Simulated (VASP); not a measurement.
# Nb₁₁Sn₄, nudged elastic band: which settings are enough?

Nb₁₁Sn₄, defect, 15 atoms in the cell. PBE, nudged elastic band; PAW potentials Sn_d, Nb_sv (PBE set). VASP 6.6.1.

Wanted: barrier within 0.02 eV.

Path: a Nb atom hops into a neighbouring Nb vacancy; Moving images: 1.

The series start from Cutoff ENCUT (eV): 300; k mesh: 3 × 3 × 3; SCF threshold EDIFF (eV): 1e-5; PREC: Normal; LREAL: no. Each series keeps the choices made before it, and each single choice may use up half of a tolerance. Times cover all steps of a run.

## Cutoff ENCUT (eV)

| Cutoff ENCUT (eV) | Barrier (eV) | Time (s) |
|---|---|---|
| 250 | 1.315 | 290 |
| 300 | 1.353 | 340 |
| 350 | 1.357 | 460 |
| 400 | 1.364 | 514 |
| 450 | 1.372 | 580 |
| 500 (reference) | 1.371 | 684 |

Chosen: 400, the loosest value from which every tighter one stays within half of the tolerance.

## k mesh

| k mesh | Barrier (eV) | Time (s) |
|---|---|---|
| 2 × 2 × 2 | 1.479 | 459 |
| 3 × 3 × 3 | 1.364 | 514 |
| 4 × 4 × 4 (reference) | 1.407 | 948 |

Chosen: 4 × 4 × 4; the next looser run is off by more than half of the tolerance, so convergence isn't shown beyond this value.

## SCF threshold EDIFF (eV)

| SCF threshold EDIFF (eV) | Barrier (eV) |
|---|---|
| 0.001 | 1.406 |
| 0.0001 | 1.407 |
| 1e-5 | 1.407 |
| 1e-6 (reference) | 1.407 |

Chosen: 0.001.

## PREC

| PREC | Barrier (eV) |
|---|---|
| Normal | 1.406 |
| Accurate | 1.406 |

Chosen: Normal.

## LREAL

| LREAL | Barrier (eV) |
|---|---|
| no | 1.406 |
| Auto | 1.407 |

Chosen: no.

## All choices together

| Input | Barrier (eV) |
|---|---|
| chosen settings | 1.406 |
| reference settings throughout | 1.413 |

The chosen settings stay within the tolerance of the reference run, but the reference itself isn't shown to be converged in: k mesh.

## The input

INCAR.step1:
```
SYSTEM = Nb11Sn4
PREC = Normal
ENCUT = 400
EDIFF = 0.001
ISMEAR = 1
SIGMA = 0.1
LREAL = .FALSE.
LASPH = .TRUE.
NELM = 100
ALGO = Normal
LWAVE = .FALSE.
LCHARG = .FALSE.
IBRION = 2
NSW = 100
ISIF = 2
EDIFFG = -0.02
POTIM = 0.5
KPAR = 8
```

INCAR.step3, as INCAR.step1 but for:
```
- IBRION = 2
- NSW = 100
- ISIF = 2
- EDIFFG = -0.02
- POTIM = 0.5
+ IBRION = 1
+ POTIM = 0.3
+ NSW = 200
+ EDIFFG = -0.05
+ SPRING = -5
+ IMAGES = 1
```

KPOINTS:
```
Automatic mesh
0
Gamma
  4 4 4
  0 0 0
```

00/POSCAR:
```
Nb11Sn4
1.0
    0.0000000000      5.2821000000      5.2821000000
    5.2821000000      0.0000000000      5.2821000000
    5.2821000000      5.2821000000      0.0000000000
Sn Nb
4 11
Direct
    0.2502927028      0.2357504095      0.2497072972
    0.7357504095      0.7502927028      0.7642495905
    0.0142495905      0.9997072972      0.0002927028
    0.4997072972      0.5142495905      0.4857504095
    0.8750000000      0.3750000000      0.6250000000
    0.6269200446      0.1269200446      0.8730799554
    0.1230799554      0.6230799554      0.3769200446
    0.8618583576      0.1259038717      0.3859821391
    0.3737443685      0.6140178609      0.8740961283
    0.8881416424      0.6240961283      0.1237443685
    0.3762556315      0.1359821391      0.6118583576
    0.1140178609      0.8737443685      0.6381416424
    0.6259038717      0.3618583576      0.1262556315
    0.1240961283      0.3881416424      0.8640178609
    0.6359821391      0.8762556315      0.3759038717
```

01/POSCAR:
```
Nb11Sn4
1.0
    0.0000000000      5.2821000000      5.2821000000
    5.2821000000      0.0000000000      5.2821000000
    5.2821000000      5.2821000000      0.0000000000
Sn Nb
4 11
Direct
    0.2648840134      0.2516952314      0.2351159866
    0.7516952314      0.7648840134      0.7483047686
    0.0086650479      1.0083284608     -0.0083284608
    0.5083284608      0.5086650479      0.4913349521
    0.8842674239      0.3842674239      0.6157325761
    0.5083111956      0.0083111956      0.9916888044
    0.1323969132      0.6323969132      0.3676030868
    0.8821641625      0.1343787236      0.3657726844
    0.3823155706      0.6342273156      0.8656212764
    0.8906556523      0.6260273185      0.1216274149
    0.3783725851      0.1383103856      0.6093443477
    0.1342273156      0.8823155706      0.6178358375
    0.6343787236      0.3821641625      0.1176844294
    0.1260273185      0.3906556523      0.8616896144
    0.6383103856      0.8783725851      0.3739726815
```

02/POSCAR:
```
Nb11Sn4
1.0
    0.0000000000      5.2821000000      5.2821000000
    5.2821000000      0.0000000000      5.2821000000
    5.2821000000      5.2821000000      0.0000000000
Sn Nb
4 11
Direct
    0.2807248287      0.2663853965      0.2192751713
    0.7663853965      0.7807248287      0.7336146035
    0.0026085046      1.0169479368     -0.0169479368
    0.5169479368      0.5026085046      0.4973914954
    0.8935273910      0.3935273910      0.6064726090
    0.3898059424     -0.1101940576      1.1101940576
    0.1416666667      0.6416666667      0.3583333333
    0.9026474714      0.1429048515      0.3451993911
    0.3907517140      0.6548006089      0.8570951485
    0.8925816194      0.6285327244      0.1193141381
    0.3806858619      0.1404284819      0.6074183806
    0.1548006089      0.8907517140      0.5973525286
    0.6429048515      0.4026474714      0.1092482860
    0.1285327244      0.3925816194      0.8595715181
    0.6404284819      0.8806858619      0.3714672756
```

POSCAR.step1:
```
Nb11Sn4
1.0
    0.0000000000      5.2821000000      5.2821000000
    5.2821000000      0.0000000000      5.2821000000
    5.2821000000      5.2821000000      0.0000000000
Sn Nb
4 11
Direct
    0.2500000000      0.2500000000      0.2500000000
    0.7500000000      0.7500000000      0.7500000000
    0.0000000000      0.0000000000      0.0000000000
    0.5000000000      0.5000000000      0.5000000000
    0.8750000000      0.3750000000      0.6250000000
    0.6250000000      0.1250000000      0.8750000000
    0.1250000000      0.6250000000      0.3750000000
    0.8750000000      0.1250000000      0.3750000000
    0.3750000000      0.6250000000      0.8750000000
    0.8750000000      0.6250000000      0.1250000000
    0.3750000000      0.1250000000      0.6250000000
    0.1250000000      0.8750000000      0.6250000000
    0.6250000000      0.3750000000      0.1250000000
    0.1250000000      0.3750000000      0.8750000000
    0.6250000000      0.8750000000      0.3750000000
```

POSCAR.step2:
```
Nb11Sn4
1.0
    0.0000000000      5.2821000000      5.2821000000
    5.2821000000      0.0000000000      5.2821000000
    5.2821000000      5.2821000000      0.0000000000
Sn Nb
4 11
Direct
    0.2500000000      0.2500000000      0.2500000000
    0.7500000000      0.7500000000      0.7500000000
    0.0000000000      0.0000000000      0.0000000000
    0.5000000000      0.5000000000      0.5000000000
    0.8750000000      0.3750000000      0.6250000000
    0.3750000000     -0.1250000000      1.1250000000
    0.1250000000      0.6250000000      0.3750000000
    0.8750000000      0.1250000000      0.3750000000
    0.3750000000      0.6250000000      0.8750000000
    0.8750000000      0.6250000000      0.1250000000
    0.3750000000      0.1250000000      0.6250000000
    0.1250000000      0.8750000000      0.6250000000
    0.6250000000      0.3750000000      0.1250000000
    0.1250000000      0.3750000000      0.8750000000
    0.6250000000      0.8750000000      0.3750000000
```

Commands (each step's output is kept before the next begins):
```
cat potpaw_PBE.64/Sn_d/POTCAR potpaw_PBE.64/Nb_sv/POTCAR > POTCAR
cp INCAR.step1 INCAR
cp POSCAR.step1 POSCAR
mpirun -np 8 vasp_std > vasp.out
cp POSCAR.step2 POSCAR
mpirun -np 8 vasp_std > vasp.out
# 00 and 02 hold the relaxed ends, the second shifted as a whole so that the mean position stays; the images between are interpolated (pair-distance (IDPP))
cp INCAR.step3 INCAR
mpirun -np 8 vasp_std > vasp.out
```

Limits: the cell holds 15 atoms, so the vacancy or interstitial meets its own images and the barrier isn't that of a lone defect; the middle image stays on the straight, symmetric line between the sites; a way around it wasn't tried; a single image in the middle can't show two humps with a dip between them, and says nothing of the springs.

The chosen input took VASP 6.6.1 833 s on 8 cores (AMD EPYC 7R13 (Zen 3)), a shared host.
